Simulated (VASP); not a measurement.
# Ta7Mo9 in VASP: a series of runs

Runs on Ta7Mo9. Level: PBE. Tasks: molecular dynamics, single point, relaxation of cell and atoms.

Everything below comes from runs of VASP 6.6.1. Logs are shortened: lines on timing, memory, paths and dates and some standing lists are left out, and cuts for length are marked.

### Step 1. The cell of the first run

The cell holds a disordered packing, 16 atoms: a = 6.439 Å, b = 6.551 Å, c = 6.304 Å, α = 85.87°, β = 93.33°, γ = 88.73°.

### Step 2. Molecular dynamics, PBE

The input, INCAR:

```
PREC = Accurate ; ENCUT = 520
EDIFF = 1E-5 ; ISMEAR = -1
SIGMA = 0.1534 ; LREAL = Auto
LASPH = T ; NELM = 60
ALGO = Normal ; ISIF = 2
LWAVE = F ; LCHARG = T
GGA = PE ; NBANDS = 116
ISYM = 0 ; IBRION = 0
NSW = 40 ; POTIM = 3.0
TEBEG = 1780.0 ; TEEND = 1780.0
NELMIN = 4 ; RANDOM_SEED = 74944 0 0
MDALGO = 3 ; LANGEVIN_GAMMA = 30 30
```

The input, KPOINTS:

```
Automatic mesh
0
Gamma
  1 1 1
  0.25 0.25 0.25
```

The input, POSCAR:

```
Ta7Mo9
1.0
    6.4357620000      0.0753480000     -0.1865720000
    0.0753480000      6.5467160000      0.2328530000
   -0.1865720000      0.2328530000      6.2967750000
Mo Ta
9 7
Direct
    0.5134716298      0.7822616863      0.6893605523
    0.7369238676      0.5288159927      0.9272607645
    0.5548748380      0.7948823124      0.2319474719
    0.5644408779      0.2741023679      0.1645743340
    0.0246536736      0.6994390273      0.2587703448
    0.2994400415      0.9845651137      0.9721628226
    0.9821357607      0.2546676363      0.1832732869
    0.2787862834      0.5509274210      0.9806733733
    0.2730634242      0.0214815171      0.3937526173
    0.0738572083      0.2345292868      0.7468089081
    0.0101081861      0.7756833352      0.7598672643
    0.5217443511      0.2351002733      0.7031067720
    0.2713585907      0.4689427714      0.4086903785
    0.7146482567      0.5150398138      0.4808518617
    0.7722999290      0.0311193808      0.4422366336
    0.7711312592      0.0190248328      0.9427353947
```

Potentials or basis: VASP PAW PBE potentials, release 64 (Mo_sv, Ta_pv).

On the command line:

```
> cat potpaw_PBE.64/Mo_sv/POTCAR potpaw_PBE.64/Ta_pv/POTCAR > POTCAR
> mpirun -np 1 vasp_std > vasp.out
```

OUTCAR:

```text
PREC = Accurate
   ENCUT = 520
   EDIFF = 1E-5
   ISMEAR = -1
   LREAL = Auto
   LASPH = T
   NELM = 60
   ISIF = 2
   GGA = PE
   ISYM = 0
   IBRION = 0
   NSW = 40
   POTIM = 3.0
   TEBEG = 1780.0
   NELMIN = 4

 ion  position               nearest neighbor table
   1  0.513  0.782  0.689-   2 2.52  14 2.63   6 2.72   9 2.73  16 2.81  15 2.81   8 2.82   3 2.91
                            12 2.98  13 3.18  11 3.20  11 3.30   3 3.42
   2  0.737  0.529  0.927-   4 2.48   1 2.52  11 2.63   7 2.74  12 2.81  14 2.82   3 2.96   8 2.99
                             5 3.00  10 3.18  16 3.23  16 3.34  14 3.50
   3  0.555  0.795  0.232-  14 2.49   6 2.50  15 2.51   9 2.62  16 2.72   8 2.90   1 2.91   2 2.96
                            13 3.03   5 3.07   4 3.14   1 3.42   4 3.47
   4  0.564  0.274  0.165-   2 2.48  15 2.57  16 2.64   7 2.69   8 2.71  14 2.77  13 2.84   6 2.87
                             9 2.91  12 2.94   3 3.14  12 3.41   3 3.47
   5  0.025  0.699  0.259-  13 2.28   8 2.68  14 2.76   9 2.83   7 3.00   2 3.00  15 3.02   3 3.07
                            11 3.14  16 3.14   6 3.15  11 3.24
   6  0.299  0.985  0.972-  10 2.48   3 2.50  11 2.69   9 2.70   1 2.72  12 2.76   8 2.84   4 2.87
                            16 3.07   7 3.09   5 3.15  16 3.40
   7  0.982  0.255  0.183-  15 2.58  16 2.59   9 2.63   4 2.69   2 2.74  13 2.75  10 2.86   5 3.00
                             8 3.02   6 3.09  14 3.18
   8  0.279  0.551  0.981-  11 2.53   5 2.68   4 2.71  13 2.72   1 2.82   6 2.84   3 2.90  10 2.92
                             2 2.99   7 3.02  12 3.24
   9  0.273  0.021  0.394-   3 2.62   7 2.63   6 2.70   1 2.73   5 2.83   4 2.91  12 2.91  13 2.94
                            10 3.04  15 3.21  15 3.26  11 3.29
  10  0.074  0.235  0.747-   6 2.48  16 2.73   7 2.86  13 2.91  12 2.91   8 2.92  11 3.04   9 3.04
                            15 3.05   2 3.18  14 3.23  12 3.55  11 3.57
  11  0.010  0.776  0.760-   8 2.53  16 2.57   2 2.63   6 2.69  15 2.86  10 3.04  14 3.13   5 3.14
                             1 3.20   5 3.24   9 3.29   1 3.30  13 3.56  10 3.57
  12  0.522  0.235  0.703-  16 2.48  14 2.61  13 2.74   6 2.76  15 2.76   2 2.81   9 2.91  10 2.91
                             4 2.94   1 2.98   8 3.24   4 3.41  10 3.55
  13  0.271  0.469  0.409-   5 2.28   8 2.72  12 2.74   7 2.75   4 2.84  14 2.89  10 2.91   9 2.94
                             3 3.03   1 3.18  11 3.56
  14  0.715  0.515  0.481-   3 2.49  12 2.61   1 2.63   5 2.76   4 2.77   2 2.82  13 2.89  11 3.13
                             7 3.18  15 3.21  10 3.23  15 3.40   2 3.50
  15  0.772  0.031  0.442-   3 2.51   4 2.57   7 2.58  12 2.76   1 2.81  11 2.86   5 3.02  10 3.05
                            16 3.15  16 3.16  14 3.21   9 3.21   9 3.26  14 3.40
  16  0.771  0.019  0.943-  12 2.48  11 2.57   7 2.59   4 2.64   3 2.72  10 2.73   1 2.81   6 3.07
                             5 3.14  15 3.15  15 3.16   2 3.23   2 3.34   6 3.40

IMPORTANT INFORMATION: All symmetrisations will be switched off!
NOSYMM: (Re-)initialisation of all symmetry stuff for point group C_1.

----------------------------------------------------------------------------------------

                                     Primitive cell

  volume of cell :     264.6836

  direct lattice vectors                    reciprocal lattice vectors
     6.435762000  0.075348000 -0.186572000     0.155540365 -0.001956651  0.004680982
     0.075348000  6.546716000  0.232853000    -0.001956651  0.152974127 -0.005714916
    -0.186572000  0.232853000  6.296775000     0.004680982 -0.005714916  0.159161488

  length of vectors
     6.438906658  6.551289051  6.303840499     0.155623087  0.153093345  0.159332831

  position of ions in fractional coordinates (direct lattice)
     0.513471630  0.782261686  0.689360552
     0.736923868  0.528815993  0.927260764
     0.554874838  0.794882312  0.231947472
     0.564440878  0.274102368  0.164574334
     0.024653674  0.699439027  0.258770345
     0.299440041  0.984565114  0.972162823
[... 8 lines left out ...]
     0.772299929  0.031119381  0.442236634
     0.771131259  0.019024833  0.942735395

  ion indices of the primitive-cell ions
   primitive index   ion index
                 1           1
                 2           2
                 3           3
                 4           4
                 5           5
                 6           6
[... 8 lines left out ...]
                15          15
                16          16

----------------------------------------------------------------------------------------

 KPOINTS: Automatic mesh

Automatic generation of k-mesh.
 Grid dimensions read from file:
 generate k-points for:    1    1    1

 Generating k-lattice:

  Cartesian coordinates                     Fractional coordinates (reciprocal lattice)
     0.155540365 -0.001956651  0.004680982     1.000000000 -0.000000000 -0.000000000
    -0.001956651  0.152974127 -0.005714916    -0.000000000  1.000000000  0.000000000
     0.004680982 -0.005714916  0.159161488     0.000000000  0.000000000  1.000000000

  Length of vectors
     0.155623087  0.153093345  0.159332831

  Shift w.r.t. Gamma in fractional coordinates (k-lattice)
     0.250000000  0.250000000  0.250000000

 Subroutine IBZKPT returns following result:
 ===========================================

 Found      1 irreducible k-points:

 Following reciprocal coordinates:
            Coordinates               Weight
  0.250000  0.250000  0.250000      2.000000
   k-points           NKPTS =      1   k-points in BZ     NKDIM =      1   number of bands    NBANDS=    116
   number of dos      NEDOS =    301   number of ions     NIONS =     16
   total plane-waves  NPLWV = 115200
   dimension x,y,z NGX =    48 NGY =   50 NGZ =   48
   dimension x,y,z NGXF=    96 NGYF=  100 NGZF=   96
   ions per type =               9   7
   NGX,Y,Z   is equivalent  to a cutoff of  12.39, 12.69, 12.66 a.u.
   NGXF,Y,Z  is equivalent  to a cutoff of  24.79, 25.38, 25.32 a.u.
 SYSTEM =  unknown system
   PREC   = accura    normal or accurate (medium, high low for compatibility)
   ISTART =      0    job   : 0-new  1-cont  2-samecut
   ICHARG =      2    charge: 1-file 2-atom 10-const
   ISPIN  =      1    spin polarized calculation?
   LNONCOLLINEAR =      F non collinear calculations
   LSORBIT =      F    spin-orbit coupling
   LASPH  =      T    aspherical Exc in radial PAW
   ENCUT  =  520.0 eV  38.22 Ry    6.18 a.u.  11.97 12.18 11.72*2*pi/ulx,y,z
   NELM   =     60;   NELMIN=  4; NELMDL= -5     # of ELM steps
   EDIFF  = 0.1E-04   stopping-criterion for ELM
   LREAL  =      T    real-space projection
   EDIFFG = 0.1E-03   stopping-criterion for IOM
   NSW    =     40    number of steps for IOM
   IBRION =      0    ionic relax: 0-MD 1-quasi-New 2-CG
   NFREE  =      0    steps in history (QN), initial steepest desc. (CG)
   ISIF   =      2    stress and relaxation
   ISYM   =      0    0-nonsym 1-usesym 2-fastsym
   POTIM  = 3.0000    time-step for ionic-motion
   TEBEG  = 1780.0;   TEEND  =1780.0 temperature during run
   PSTRESS=    0.0 pullay stress
   NELECT =     203.0000    total number of electrons
   NUPDOWN=      -1.0000    fix difference up-down
   EMIN   =  10.00;   EMAX   =-10.00  energy-range for DOS
   EFERMI =   0.00;   METHOD = LEGACY
   ISMEAR =    -1;   SIGMA  =   0.15  broadening in eV -4-tet -1-fermi 0-gaus
   EFERMI_NEDOS =   21; number of points for ismear=-14 and -15
   IALGO  =     38    algorithm
   IMIX   =      4    mixing-type and parameters
     AMIX     =   0.40;   BMIX     =  1.00
     AMIX_MAG =   1.60;   BMIX_MAG =  1.00
  volume/ion in A,a.u.               =      16.54       111.64
  Fermi-wavevector in a.u.,A,eV,Ry     =   1.498527  2.831805 30.553007  2.245583
  Thomas-Fermi vector in A             =   2.610274
   LORBIT       =      0    0 simple, 1 ext, 2 COOP (PROOUT), +10 PAW based schemes
   GGA     = PE    functional components
   LHFCALC =     F    Hartree Fock is set to
   AEXX    =    0.0000 exact exchange contribution
   IVDW    =     0    specifies the selected vdW correction
   LEPSILON=     F    determine dielectric tensor
   LRPA    =     F    only Hartree local field effects (RPA)
 molecular dynamics for ions
 non-spin polarized calculation
  energy-cutoff  :      520.00
  volume of cell :      264.68
 maximum number of plane-waves:      7123
 NGX is ok and might be reduce to    48
   NGX = 23   NGY = 25   NGZ = 23

--------------------------------------- Ionic step        1  -------------------------------------------

 number of electron     202.9999998 magnetization

 Free energy of the ion-electron system (eV)
  ---------------------------------------------------
  ext. energy  EPLUGINS =         0.00000000
  ---------------------------------------------------
  free energy    TOTEN  =      -173.72584547 eV

  energy without entropy =     -172.63030850  energy(sigma->0) =     -173.17807698

------------------------ aborting loop because EDIFF is reached ----------------------------------------

  FORCE on cell =-STRESS in cart. coord.  units (eV):
  Direction    XX          YY          ZZ          XY          YZ          ZX
  --------------------------------------------------------------------------------------
  -------------------------------------------------------------------------------------
  Total       30.2053876     31.0723395     30.2935859     -6.1196756     -6.8354930      5.1624886
  in kB      182.8386609    188.0864773    183.3725414    -37.0435006    -41.3764723     31.2494748
  external PRESSURE =     184.7658932 kB  Pullay stress =       0.0000000 kB
[... 157 lines left out ...]
  ENERGY OF THE ELECTRON-ION-THERMOSTAT SYSTEM (eV)
  ---------------------------------------------------
% ion-electron   TOTEN  =      -173.316878  see above
  kinetic energy EKIN   =         3.491265
  kin. lattice  EKIN_LAT=         0.000000  (temperature 1688.09 K)
  nose potential ES     =         0.000000
  nose kinetic   EPS    =         0.000000
  ---------------------------------------------------
  total energy   ETOTAL =      -169.825613 eV

[... ionic steps 4 to 37 ...]

--------------------------------------- Ionic step       38  -------------------------------------------

 number of electron     203.0000003 magnetization

------------------------ aborting loop because EDIFF is reached ----------------------------------------

  FORCE on cell =-STRESS in cart. coord.  units (eV):
  Direction    XX          YY          ZZ          XY          YZ          ZX
  --------------------------------------------------------------------------------------
  -------------------------------------------------------------------------------------
  Total       21.2062930     24.0397344     28.3374236     -2.7293973     -8.0443884      4.4195384
  in kB      128.3655180    145.5168495    171.5315381    -16.5215341    -48.6941346     26.7522636
  external PRESSURE =     148.4713019 kB  Pullay stress =       0.0000000 kB
[... 97 lines left out ...]
  ENERGY OF THE ELECTRON-ION-THERMOSTAT SYSTEM (eV)
  ---------------------------------------------------
% ion-electron   TOTEN  =      -176.524195  see above
  kinetic energy EKIN   =         4.979012
  kin. lattice  EKIN_LAT=         0.000000  (temperature 2407.45 K)
  nose potential ES     =         0.000000
  nose kinetic   EPS    =         0.000000
  ---------------------------------------------------
  total energy   ETOTAL =      -171.545183 eV

--------------------------------------- Ionic step       40  -------------------------------------------

 number of electron     203.0000002 magnetization

 Free energy of the ion-electron system (eV)
  ---------------------------------------------------
  ext. energy  EPLUGINS =         0.00000000
  ---------------------------------------------------
  free energy    TOTEN  =      -176.66642948 eV

  energy without entropy =     -175.63826859  energy(sigma->0) =     -176.15234903

 E-fermi :   9.3109     XC(G=0): -13.0183

 val. band max:        9.3002245826   @ k =   0.2500   0.2500   0.2500
 cond. band min:       9.3985861462   @ k =   0.2500   0.2500   0.2500
 fundamental gap:      0.0983615637
 Fermi energy:         9.3108814717

 k-point     1 :       0.2500    0.2500    0.2500
  band No.  band energies     occupation
      1     -51.5255      2.00000
      2     -51.4006      2.00000
      3     -51.3727      2.00000
      4     -51.2965      2.00000
      5     -51.2431      2.00000
      6     -51.2133      2.00000
[... 105 lines left out ...]
    112      10.7903      0.00013
    113      10.8528      0.00009
 [bands above 113 left out]

------------------------ aborting loop because EDIFF is reached ----------------------------------------

  FORCE on cell =-STRESS in cart. coord.  units (eV):
  Direction    XX          YY          ZZ          XY          YZ          ZX
  --------------------------------------------------------------------------------------
  -------------------------------------------------------------------------------------
  Total       18.7108730     23.8372179     28.1265707     -2.3079659     -8.5667551      5.5466676
  in kB      113.2602902    144.2909810    170.2552074    -13.9705340    -51.8561144     33.5749798
  external PRESSURE =     142.6021595 kB  Pullay stress =       0.0000000 kB
[... 37 lines left out ...]
  ENERGY OF THE ELECTRON-ION-THERMOSTAT SYSTEM (eV)
  ---------------------------------------------------
% ion-electron   TOTEN  =      -176.666429  see above
  kinetic energy EKIN   =         4.709425
  kin. lattice  EKIN_LAT=         0.000000  (temperature 2277.09 K)
  nose potential ES     =         0.000000
  nose kinetic   EPS    =         0.000000
  ---------------------------------------------------
  total energy   ETOTAL =      -171.957005 eV
```

Wall time 35 min (1 thread of Intel Xeon Platinum 8259CL at 2.50GHz (Skylake/Cascade Lake), shared host); peak memory 0.39 GiB.

The path:
```tsv
step	potential energy change (eV)	largest force (eV/Å)	pressure (GPa)	volume (Å³)	temperature (K)
1	0.0000	5.6753	18.48	264.68	1669
2	0.2319	6.0357	18.81	264.68	1595
3	0.4090	6.2686	18.99	264.68	1688
4	0.5159	6.5793	19.03	264.68	1847
5	0.6132	6.7939	19.10	264.68	1833
6	0.7095	6.8832	19.17	264.68	1834
7	0.6488	6.7850	19.00	264.68	1767
8	0.5053	6.5907	18.76	264.68	1773
9	0.3317	6.3826	18.49	264.68	1815
10	0.2153	6.2467	18.34	264.68	1594
11	0.0916	6.0280	18.19	264.68	1626
12	-0.0422	5.6591	18.03	264.68	2036
13	-0.1001	5.3776	17.94	264.68	2148
14	-0.1456	5.1249	17.92	264.68	1975
15	-0.2075	4.7737	17.88	264.68	1966
16	-0.2403	4.3932	17.91	264.68	1910
17	-0.2888	4.2848	17.89	264.68	2144
18	-0.4104	4.0688	17.71	264.68	2386
19	-0.4860	3.9463	17.58	264.68	2035
20	-0.4887	3.7936	17.57	264.68	1853
21	-0.4624	4.0165	17.61	264.68	1786
22	-0.4105	4.1807	17.69	264.68	1790
23	-0.2925	4.4113	17.95	264.68	1847
24	-0.1446	4.6382	18.28	264.68	1835
25	-0.0431	4.7739	18.44	264.68	1683
26	-0.0020	4.9679	18.51	264.68	1334
27	-0.0626	5.2248	18.37	264.68	1321
28	-0.1266	5.4843	18.30	264.68	1373
29	-0.2511	5.5903	18.14	264.68	1457
30	-0.4438	5.5780	17.96	264.68	1544
31	-0.6625	5.6180	17.71	264.68	1619
32	-0.9475	5.4834	17.32	264.68	1608
33	-1.1917	5.3165	17.05	264.68	1779
34	-1.4786	4.9767	16.66	264.68	1973
35	-1.8139	4.7625	16.15	264.68	1940
36	-2.1035	4.6899	15.71	264.68	1898
37	-2.3664	4.5504	15.29	264.68	1861
38	-2.6270	4.3127	14.85	264.68	2168
39	-2.7983	3.9943	14.52	264.68	2407
40	-2.9406	3.7014	14.26	264.68	2277
```

Caveat: the k points lie up to 1.00 Å⁻¹ apart, too coarse for converged energies, forces and pressures; spin-orbit coupling is left out, which moves the levels of the heavy elements.

### Step 3. Single point, PBE

This run uses another cell than the first one, of 16.97 Å³/atom.

The input, INCAR:

```
ALGO = Normal ; EDIFF = 1E-6
ENCUT = 520 ; GGA = PE
ISIF = 2 ; ISMEAR = 0
ISYM = 0 ; LASPH = True
LCHARG = True ; LELF = True
LREAL = Auto ; LVHAR = True
LWAVE = False ; NBANDS = 116
NELM = 80 ; PREC = Accurate
SIGMA = 0.1
```

The input, KPOINTS:

```
Automatic mesh
0
Gamma
  2 2 2
  0.5 0.5 0.5
```

The input, POSCAR:

```
Ta7Mo9
1.0
    6.4586222091     -0.0406791036     -0.0249807642
   -0.0424314923      6.4467295734     -0.0098819127
   -0.0239835309     -0.0106566862      6.5208783155
Mo Ta
9 7
Direct
    0.5198093249      0.7277389495      0.7356203117
    0.7695083736      0.4770014105      0.9888081670
    0.5153668240      0.7244640002      0.2294236455
    0.5179167966      0.2264860609      0.2289443066
    0.0242540089      0.7252633388      0.2308864139
    0.2709729722      0.9731057800      0.9892120067
    0.0215637886      0.2264190159      0.2295851892
    0.2714412344      0.4776805610      0.9884790421
    0.2713101386      0.9744015633      0.4812431803
    0.0303264573      0.2273786988      0.7412959563
    0.0248683666      0.7256350913      0.7402639165
    0.5074702892      0.2260879114      0.7393249176
    0.2735675229      0.4776300078      0.4703100843
    0.7668766067      0.4808608291      0.4757948390
    0.7661038216      0.9711963728      0.4762317681
    0.7671153085      0.9728489646      0.0009931610
```

Potentials or basis: VASP PAW PBE potentials, release 64 (Mo_sv, Ta_pv).

On the command line:

```
> cat potpaw_PBE.64/Mo_sv/POTCAR potpaw_PBE.64/Ta_pv/POTCAR > POTCAR
> mpirun -np 1 vasp_std > vasp.out
```

It took 2.1 min on 1 thread of Intel Xeon 6975P-C (Granite Rapids), shared host; peak memory 0.36 GiB.

Results (log left out):

* Free energy: -181.3474 eV
* Pressure: 0.3 GPa
* Largest force: 0.025 eV/Å
* Band gap on the k mesh: zero (an odd number of electrons rules out a gap without spin polarisation)

Forces on the atoms (eV/Å):
```
Mo   0.010 -0.009 -0.002
Mo  -0.005 -0.003 -0.004
Mo   0.002  0.004  0.007
Mo   0.005  0.002  0.007
Mo  -0.001  0.007  0.003
Mo   0.000  0.005 -0.003
Mo   0.002 -0.004  0.002
Mo  -0.007  0.000 -0.005
Mo  -0.011  0.003  0.000
Ta  -0.012 -0.009 -0.012
Ta  -0.005 -0.002 -0.017
Ta   0.010 -0.011 -0.011
Ta   0.000  0.012  0.022
Ta   0.003 -0.003  0.004
Ta   0.006  0.005  0.020
Ta   0.004  0.002 -0.011
```

Levels at points of the mesh, in eV from the Fermi level:
```tsv
k point	band 99	band 100	band 101	band 102	band 103	band 104	band 105	band 106
(0.25, 0.25, 0.25)	-0.19	-0.12	-0.01	0.04	0.15	0.19	0.96	1.34
```

Caveat: the k points lie up to 0.49 Å⁻¹ apart, too coarse for converged energies and pressures of a metal; spin-orbit coupling is left out, which moves the levels of the heavy elements.

(Continued in part 2 of 2.)

The gap in the log of VASP goes by the Fermi energy; the results here count the filled bands.